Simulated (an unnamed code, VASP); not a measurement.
# Cross-check of GeCl2 between VASP and the unnamed code, part 2 of 2

Aim: how closely do two programs agree when they are given the same cell, functional and k mesh? The cell is generated by rule, not measured, and may not be a known phase. The cell is taken from a series of runs on this material, whose earlier steps may have relaxed, scaled, displaced or heated it; both programs get it as it stands.

VASP 6.6.1 and the unnamed code.

So far. Step 3 (unnamed code: single point, PBEsol, pair 1): The run ends at a pressure of 0.35 GPa, with forces up to 0.19 eV/Å. Step 5 (VASP: single point, PBEsol, pair 2): The run ends at a pressure of 0.83 GPa, with forces up to 0.22 eV/Å.

The structure was built from a prototype and need not be the compound's stable phase.

**6. The unnamed code: single point, PBEsol, pair 2**

Level of this step: the unnamed code beside VASP: Kohn-Sham DFT, plane waves, PBEsol (unnamed code).

The same cell, functional, mesh and smearing now go to the unnamed code, which takes its cutoff from its data sets.

The cell is taken from a series of runs on this material, whose earlier steps may have relaxed, scaled, displaced or heated it; both programs get it as it stands.

File input.yaml:

```yaml
crystal:
  lattice:
    - [0.0, -3.2449479433, -3.2449479433]
    - [0.0, 3.2449479433, -3.2449479433]
    - [6.4898958866, 0.0, 0.0]
  atoms:
    - { symbol: Ge, position: [0.5477669678, 0.504071941, 0.5] }
    - { symbol: Ge, position: [-0.0477669678, -0.004071941, 0.0] }
    - { symbol: Cl, position: [-0.0095074268, 0.5008104697, 0.75] }
    - { symbol: Cl, position: [0.5095074268, -0.0008104697, 0.25] }
    - { symbol: Cl, position: [-0.0095074268, 0.5008104697, 0.25] }
    - { symbol: Cl, position: [0.5095074268, -0.0008104697, 0.75] }
kpoints:
  mp_grid: { grid: [6, 6, 4] }
hamiltonian:
  xc: pbesol
scf:
  occupations: { method: gaussian, width: 0.02 }
output:
  forces: true
  stress: true
  eigenvalues: true
```

On the command line:

```bash
dft run input.yaml --threads 4 --pin off --max-ram 7168MiB --backend cpu --events-out ev --progress --plain --runs-dir out
```

Numbers of over 12 decimals in the logs are rounded to 6 here.

The log of the run:

```text
[...]
Crystal: 6 atoms, lattice volume = 136.673 Å³
Basis set: ecut = 420 eV, 2701 PW (Γ), exchange–correlation on 64×64×90 points (8 copies of the dense FFT grid, shifted against one another)
Bands: 34, of which v1, the nominal top of the filled ones, is band 28 counted from 1 (27 counted from 0)
Symmetry: 4 space group operations
[...]
k-points: 60 of 144
[...]
k-point 0: bands = [... 24 lower, 3.1086, 3.6676, 3.6856, 3.9754, 6.9105, 7.1615, 7.2432, 7.4452, ... 1 higher]
  k-point 1: bands = [... 24 lower, 3.1166, 3.5061, 3.5480, 3.5619, 7.0649, 7.2225, 7.3297, 7.5838, ... 1 higher]
  k-point 2: bands = [... 24 lower, 3.2311, 3.2311, 3.2961, 3.2961, 6.9694, 6.9694, 8.3195, 8.3195, ... 1 higher]
  k-point 59: bands = [... 24 lower, 3.7761, 3.7761, 3.8655, 3.8655, 8.5622, 8.5622, 8.9892, 8.9892, ... 1 higher]
[key lines of the parts left out:]
SCF converged after 7 iterations
Free energy (F): -12754.152632 eV
Fermi energy:    5.570969 eV
P = ⅓ Tr σ = 0.8987 GPa (8.987 kbar)
```

Run time: 3.2 s. Hardware: 4 threads of Arm Neoverse V2, shared host; peak memory 0.54 GiB.

The run ends at a pressure of 0.90 GPa, with forces up to 0.22 eV/Å.

**7. Comparison**

Both answers:

| quantity | unnamed code | VASP | difference |
| --- | --- | --- | --- |
| pressure (GPa) | 0.90 | 0.83 | +0.07 |
| gap on the k mesh (eV) | 2.428 | 2.432 | -0.004 |

Forces (eV/Å; atoms numbered as in POSCAR):

| atom | unnamed code x, y, z | VASP x, y, z |
| --- | --- | --- |
| Ge1 | 0.000, -0.141, -0.171 | 0.000, -0.141, -0.171 |
| Ge2 | 0.000, 0.141, 0.171 | 0.000, 0.141, 0.171 |
| Cl3 | 0.004, -0.027, -0.026 | 0.003, -0.028, -0.027 |
| Cl4 | 0.004, 0.027, 0.026 | 0.003, 0.028, 0.027 |
| Cl5 | -0.004, -0.027, -0.026 | -0.003, -0.028, -0.027 |
| Cl6 | -0.004, 0.027, 0.026 | -0.003, 0.028, 0.027 |

The forces differ by 0.9 meV/Å r.m.s., which is 1.2 % of the r.m.s. force of 0.076 eV/Å (both taken over all components). A gap on the mesh is an upper bound, since the band edges may lie between its points.

**8. VASP: single point, PBEsol, pair 3**

A single point takes one fixed geometry, so differences don't come from the geometry; what else differs is listed under the comparison.

File INCAR:

```
SYSTEM = GeCl2
PREC = Accurate
ENCUT = 500
EDIFF = 1E-06
NELM = 120
ISMEAR = 0
SIGMA = 0.02
LREAL = .FALSE.
ALGO = Normal
GGA = PS
NBANDS = 34
LORBIT = 11
LWAVE = .FALSE.
LCHARG = .FALSE.
ISIF = 2
LASPH = .TRUE.
GGA_COMPAT = .FALSE.
EFERMI = MIDGAP
KPAR = 2
```

File POSCAR:

```
GeCl2
1.0
    0.0000000000     -3.2449479433     -3.2449479433
    0.0000000000      3.2449479433     -3.2449479433
    6.4898958866      0.0000000000      0.0000000000
Ge Cl
2 4
Direct
    0.5694792258      0.5059228232      0.5000000000
    0.9305207742      0.9940771768      0.0000000000
    0.9861710155      0.5011788650      0.7500000000
    0.5138289845      0.9988211350      0.2500000000
    0.9861710155      0.5011788650      0.2500000000
    0.5138289845      0.9988211350      0.7500000000
```

File KPOINTS:

```
Automatic mesh
0
Gamma
6 6 4
0 0 0
```

The projector-augmented-wave data sets are Ge_d and Cl (PBE family, release 64).

On the command line:

```bash
mpirun -np 2 vasp_std
```

The log of the run:

```text
[... set-up lines as in an earlier step ...]
 entering main loop
       N       E                     dE             d eps       ncg     rms          rms(c)
DAV:   1     0.593574953000E+03    0.59357E+03   -0.24758E+04  4998   0.302E+03
DAV:   2     0.906802735044E+02   -0.50289E+03   -0.48910E+03  4288   0.784E+02
DAV:   3    -0.156323523252E+02   -0.10631E+03   -0.10325E+03  4998   0.200E+02
DAV:   4    -0.223391424714E+02   -0.67068E+01   -0.66562E+01  4662   0.599E+01
[...]
DAV:  12    -0.217951741279E+02   -0.10196E-04   -0.17839E-05  4498   0.268E-02    0.789E-03
DAV:  13    -0.217951812255E+02   -0.70976E-05   -0.10823E-05  3816   0.201E-02    0.224E-03
DAV:  14    -0.217951813433E+02   -0.11780E-06   -0.74248E-07  3202   0.725E-03
   1 F= -.21795181E+02 E0= -.21795181E+02  d E =0.000000E+00
```

From OUTCAR (step 8):

```text
  Total        0.7900434      2.0346697      2.0457775      0.0000000      0.2396382      0.0000000
  in kB        9.2614360     23.8518080     23.9820216      0.0000000      2.8092055      0.0000000
  external PRESSURE =      19.0317552 kB  Pullay stress =       0.0000000 kB

 POSITION                                       TOTAL-FORCE (eV/Angst)
 -----------------------------------------------------------------------------------
      3.24495     -0.20624     -3.48962         0.000000     -0.068164     -0.090886
      0.00000      0.20624     -6.24522         0.000000      0.068164      0.090886
      4.86742     -1.57377     -4.82637         0.031687     -0.124113     -0.112705
      1.62247      1.57377     -4.90847         0.031687      0.124113      0.112705
      1.62247     -1.57377     -4.82637        -0.031687     -0.124113     -0.112705
      4.86742      1.57377     -4.90847        -0.031687      0.124113      0.112705
 -----------------------------------------------------------------------------------
    total drift:                                0.000000     -0.000000     -0.000000

  FREE ENERGIE OF THE ION-ELECTRON SYSTEM (eV)
  ---------------------------------------------------
  free  energy   TOTEN  =       -21.7951813433 eV

  energy  without entropy=      -21.7951813433  energy(sigma->0) =      -21.79518134

[... 2 parts as in an earlier step ...]

[... 1 further part left out ...]
[key lines of the parts left out:]
E-fermi :   3.4983
```

The run ends at a pressure of 1.90 GPa, with forces up to 0.17 eV/Å.

**9. The unnamed code: single point, PBEsol, pair 3**

The same cell, functional, mesh and smearing now go to the unnamed code, which takes its cutoff from its data sets.

The cell is taken from a series of runs on this material, whose earlier steps may have relaxed, scaled, displaced or heated it; both programs get it as it stands.

input.yaml, the sections that differ from step 6:

```yaml
crystal:
  lattice:
    - [0.0, -3.2449479433, -3.2449479433]
    - [0.0, 3.2449479433, -3.2449479433]
    - [6.4898958866, 0.0, 0.0]
  atoms:
    - { symbol: Ge, position: [0.5694792258, 0.5059228232, 0.5] }
    - { symbol: Ge, position: [-0.0694792258, -0.0059228232, 0.0] }
    - { symbol: Cl, position: [-0.0138289845, 0.501178865, 0.75] }
    - { symbol: Cl, position: [0.5138289845, -0.001178865, 0.25] }
    - { symbol: Cl, position: [-0.0138289845, 0.501178865, 0.25] }
    - { symbol: Cl, position: [0.5138289845, -0.001178865, 0.75] }
# kpoints, hamiltonian, scf, output: as in step 6
```

On the command line:

```bash
dft run input.yaml --threads 4 --pin off --max-ram 7168MiB --backend cpu --events-out ev --progress --plain --runs-dir out
```

The log of the run:

```text
[...]
Crystal: 6 atoms, lattice volume = 136.673 Å³
Basis set: ecut = 420 eV, 2701 PW (Γ), exchange–correlation on 64×64×90 points (8 copies of the dense FFT grid, shifted against one another)
Bands: 34, of which v1, the nominal top of the filled ones, is band 28 counted from 1 (27 counted from 0)
Symmetry: 4 space group operations
[...]
k-points: 60 of 144
[...]
k-point 0: bands = [... 24 lower, 3.2469, 3.6446, 3.6614, 3.8852, 6.7917, 7.3108, 7.4772, 7.7018, ... 1 higher]
  k-point 1: bands = [... 24 lower, 3.1997, 3.4346, 3.5068, 3.5467, 7.2278, 7.2943, 7.4549, 7.7569, ... 1 higher]
  k-point 2: bands = [... 24 lower, 3.1594, 3.1594, 3.2964, 3.2964, 7.1986, 7.1986, 8.2622, 8.2622, ... 1 higher]
  k-point 59: bands = [... 24 lower, 3.7467, 3.7467, 3.8182, 3.8182, 8.4713, 8.4713, 9.2319, 9.2319, ... 1 higher]
[key lines of the parts left out:]
SCF converged after 7 iterations
Free energy (F): -12754.181860 eV
Fermi energy:    5.569437 eV
P = ⅓ Tr σ = 1.9560 GPa (19.560 kbar)
```

It took 3.2 s on 4 threads of Arm Neoverse V2, shared host; peak memory 0.55 GiB.

The run ends at a pressure of 1.96 GPa, with forces up to 0.17 eV/Å.

**10. Differences**

Compared:

| quantity | unnamed code | VASP | difference |
| --- | --- | --- | --- |
| pressure (GPa) | 1.96 | 1.90 | +0.05 |
| gap on the k mesh (eV) | 2.383 | 2.386 | -0.003 |

Forces (eV/Å; atoms numbered as in POSCAR):

| atom | unnamed code x, y, z | VASP x, y, z |
| --- | --- | --- |
| Ge1 | 0.000, -0.068, -0.092 | 0.000, -0.068, -0.091 |
| Ge2 | 0.000, 0.068, 0.092 | 0.000, 0.068, 0.091 |
| Cl3 | 0.033, -0.122, -0.111 | 0.032, -0.124, -0.113 |
| Cl4 | 0.033, 0.122, 0.111 | 0.032, 0.124, 0.113 |
| Cl5 | -0.033, -0.122, -0.111 | -0.032, -0.124, -0.113 |
| Cl6 | -0.033, 0.122, 0.111 | -0.032, 0.124, 0.113 |

The forces differ by 1.3 meV/Å r.m.s., which is 1.5 % of the r.m.s. force of 0.089 eV/Å (both taken over all components). A gap on the mesh is an upper bound, since the band edges may lie between its points.

**11. What came out**

```json
{
  "r.m.s. force difference (single point, PBEsol, pair 1)": "0.69 meV/Å",
  "r.m.s. force difference (single point, PBEsol, pair 2)": "0.91 meV/Å",
  "r.m.s. force difference (single point, PBEsol, pair 3)": "1.3 meV/Å"
}
```

**Reading.** The r.m.s. force difference is 1.3 meV/Å (single point, PBEsol, pair 3), within the 12 meV/Å picked in this series as the mark of a large difference. 5 further pairs of this series are not shown here. How closely two codes agree says nothing of how well the functional describes the real material.

[Lines on the potential files, build, host, timing and source positions are cut from VASP's logs without a mark.]

[Logs are printed without paths, hosts, clocks, repeated set-up lines and the standing remarks that a program may print on its own settings, such as how far it seeks lower states.]

[Hosts, paths, dates, database ids (printed as entryN), source tags and the programs' standing remarks are cut or masked in the printed files.]

[VASP runs that did not converge can be left out without a line of their own.]
